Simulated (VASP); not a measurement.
SrTe (rock salt):

```
CELL_PARAMETERS angstrom
      0.00000     3.33000     3.33000
      3.33000     0.00000     3.33000
      3.33000     3.33000     0.00000
ATOMIC_POSITIONS crystal
  Sr 0.00000 0.00000 0.00000
  Te 0.50000 0.50000 0.50000
```

The lowest empty band near X, direction across the valley's axis, from mBJ (TB09) with spin-orbit coupling in VASP (PAW); its two spin partners are averaged. The gap over the points computed is 2.11 eV, and the next band on that side lies 2.24 eV away at the edge.

Run with 400 eV cut-off, 8×8×8 Γ-centred mesh, Gaussian smearing of 0.050 eV, potentials Sr_sv Te.

```tsv
distance from the edge in k (1/Å)	distance in energy (meV)
0.018	4.3
0.025	8.2
0.035	16.0
0.050	32.5
0.070	63.2
```

### Question
Fit E(1 + αE) = ħ²k²/2m* (ħ²/2m0 = 3.810 eV Å²) and predict the row at 0.095 1/Å.

### Answer
Least squares on the energies gives the electron mass m* = 0.290 m0 and α = 0.28 per eV, and so 114.8 meV. The run gave 115.3 meV, +0.5 meV from the fit.

Left out are points under 3 meV from the edge, since the levels carry 0.1 meV, and points farther than half the way to the next band.

The compound is SrTe in the rock salt structure. The cell was not relaxed at this level.
